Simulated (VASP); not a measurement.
Computed with PBEsol GGA, VASP's PBE PAW potentials (set 64) (plane waves; VASP).

Input for VASP

**POSCAR**
```
ZnS
3.7834920
  0.5000000292  -0.8660254434   0.0000000000
  0.5000000292   0.8660254434   0.0000000000
  0.0000000000   0.0000000000   1.6386870297
Zn S
2 2
Cartesian
  0.5000000292  -0.2886757251   0.7682804699
  0.5000000292   0.2886757251  -0.0510630449
  0.5000000292  -0.2886757251   1.4849141959
  0.5000000292   0.2886757251   0.6655706811
```

File KPOINTS:
```
Automatic
0
G
  8 8 4
0 0 0
```

### INCAR
```
LCALCPOL = T
GGA = PS
DIPOL = 0.123 0.137 0.151
ENCUT = 400   # plane-wave cut-off (eV)
LMAXMIX = 4
ISMEAR = 0
LCHARG = F
ISIF = 2   # forces and stress, cell fixed
LWAVE = F
SYSTEM = ZnS
LREAL = F   # projection in real space or not
SIGMA = 0.01   # width (eV)
EDIFF = 1E-7
ALGO = Normal
LASPH = T   # aspherical one-centre terms
PREC = Accurate
NELM = 100
```

POTCAR, in this order: Zn S (PBE.64 set). Program: vasp_std.

Output of the run:

### OSZICAR
```
       N       E                     dE             d eps       ncg     rms          rms(c)
DAV:   1     0.211577042434E+03    0.21158E+03   -0.15078E+04  1320   0.167E+03
DAV:   2     0.372733045326E+01   -0.20785E+03   -0.20313E+03  1404   0.339E+02
DAV:   3    -0.151722696029E+02   -0.18900E+02   -0.18842E+02  1566   0.110E+02
DAV:   4    -0.155874268514E+02   -0.41516E+00   -0.41468E+00  1554   0.167E+01
DAV:   5    -0.155954279026E+02   -0.80011E-02   -0.80002E-02  1596   0.230E+00    0.111E+01
DAV:   6    -0.146566832908E+02    0.93874E+00   -0.25792E+00  1782   0.507E+01    0.844E+00
DAV:   7    -0.146949644052E+02   -0.38281E-01   -0.22457E+00  1428   0.902E+00    0.355E+00
DAV:   8    -0.146711339389E+02    0.23830E-01   -0.11083E-01  1836   0.492E+00    0.115E+00
DAV:   9    -0.146702134391E+02    0.92050E-03   -0.29652E-02  1806   0.297E+00    0.283E-01
DAV:  10    -0.146703328665E+02   -0.11943E-03   -0.14947E-03  1550   0.510E-01    0.217E-01
DAV:  11    -0.146704750434E+02   -0.14218E-03   -0.29430E-04  1630   0.223E-01    0.127E-01
DAV:  12    -0.146704729541E+02    0.20892E-05   -0.81829E-05  1598   0.101E-01    0.247E-02
DAV:  13    -0.146704753174E+02   -0.23633E-05   -0.65438E-06  1518   0.265E-02    0.101E-02
DAV:  14    -0.146704759704E+02   -0.65297E-06   -0.15572E-06  1524   0.209E-02    0.628E-03
DAV:  15    -0.146704755885E+02    0.38183E-06   -0.67786E-07  1760   0.108E-02    0.220E-03
DAV:  16    -0.146704755509E+02    0.37669E-07   -0.17066E-07   984   0.256E-03
   1 F= -.14670476E+02 E0= -.14670476E+02  d E =-.111868E-52
```

### OUTCAR
```
------------------------ aborting loop because EDIFF is reached ----------------------------------------
  FORCE on cell =-STRESS in cart. coord.  units (eV):
  Direction    XX          YY          ZZ          XY          YZ          ZX
  --------------------------------------------------------------------------------------
  Total        2.9571642      2.9571641     -1.1001474      0.0000000      0.0000000      0.0000000
  in kB       61.6425892     61.6425876    -22.9327597      0.0000000      0.0000000      0.0000000
  external PRESSURE =      33.4508057 kB  Pullay stress =       0.0000000 kB
  volume of cell :       76.86
      direct lattice vectors                 reciprocal lattice vectors
     1.891746110 -3.276600337  0.000000000     0.264306081 -0.152597189  0.000000000
     1.891746110  3.276600337  0.000000000     0.264306081  0.152597189  0.000000000
     0.000000000  0.000000000  6.199959267     0.000000000  0.000000000  0.161291382
 POSITION                                       TOTAL-FORCE (eV/Angst)
 -----------------------------------------------------------------------------------
      1.89175     -1.09220      2.90678         0.000000      0.000000      0.831904
      1.89175      1.09220      6.00676         0.000000      0.000000      0.831904
      1.89175     -1.09220      5.61816        -0.000000     -0.000000     -0.831904
      1.89175      1.09220      2.51818        -0.000000     -0.000000     -0.831904
 -----------------------------------------------------------------------------------
    total drift:                               -0.000000      0.000959     -0.000263
  FREE ENERGIE OF THE ION-ELECTRON SYSTEM (eV)
  ---------------------------------------------------
  free  energy   TOTEN  =       -14.6704755509 eV

  energy  without entropy=      -14.6704755509  energy(sigma->0) =      -14.67047555

            Ionic dipole moment: p[ion]=(   -17.70674    -1.65141    10.47836 ) |e| Angst

 Total electronic dipole moment: p[elc]=(    -0.00001     0.00001    -5.47216 ) |e| Angst
```
(Selected blocks of OUTCAR.)

File OUTCAR:
```
 val. band max:        2.2075173653   @ k =   0.0000   0.0000   0.0000

 cond. band min:       4.6093917868   @ k =   0.0000   0.0000   0.0000


 Fermi energy:         2.3129697953

 k-point     1 :       0.0000    0.0000    0.0000
  band No.  band energies     occupation
      1     -11.1867      2.00000
      2     -10.3271      2.00000
      3      -4.5240      2.00000
      4      -4.5240      2.00000
      5      -4.5235      2.00000
      6      -4.5235      2.00000
      7      -4.0170      2.00000
      8      -3.8529      2.00000
      9      -3.8529      2.00000
     10      -3.7711      2.00000
     11      -3.7711      2.00000
     12      -3.5258      2.00000
     13      -2.4577      2.00000
     14       1.4654      2.00000
     15       1.4655      2.00000
     16       2.1198      2.00000
     17       2.1198      2.00000
     18       2.2075      2.00000
     19       4.6094      0.00000
     20       4.7689      0.00000
     21       8.3545      0.00000
     22       8.3546      0.00000

 k-point     2 :       0.1250    0.0000    0.0000
  band No.  band energies     occupation
      1     -11.0700      2.00000
      2     -10.2486      2.00000
      3      -4.5357      2.00000
      4      -4.5186      2.00000
      5      -4.4819      2.00000
      6      -4.4739      2.00000
      7      -4.0064      2.00000
      8      -3.8711      2.00000
      9      -3.8593      2.00000
     10      -3.8422      2.00000
     11      -3.7692      2.00000
     12      -3.4897      2.00000
     13      -2.2599      2.00000
     14       0.5058      2.00000
     15       1.1585      2.00000
     16       1.1708      2.00000
     17       1.8903      2.00000
     18       2.1630      2.00000
     19       5.4355      0.00000
     20       5.5774      0.00000
     21       8.0136      0.00000
     22       8.8901      0.00000

 k-point     3 :       0.2500    0.0000    0.0000
  band No.  band energies     occupation
      1     -10.7566      2.00000
...
```

The compound is ZnS in the wurtzite structure, the high-temperature form. It was relaxed first.
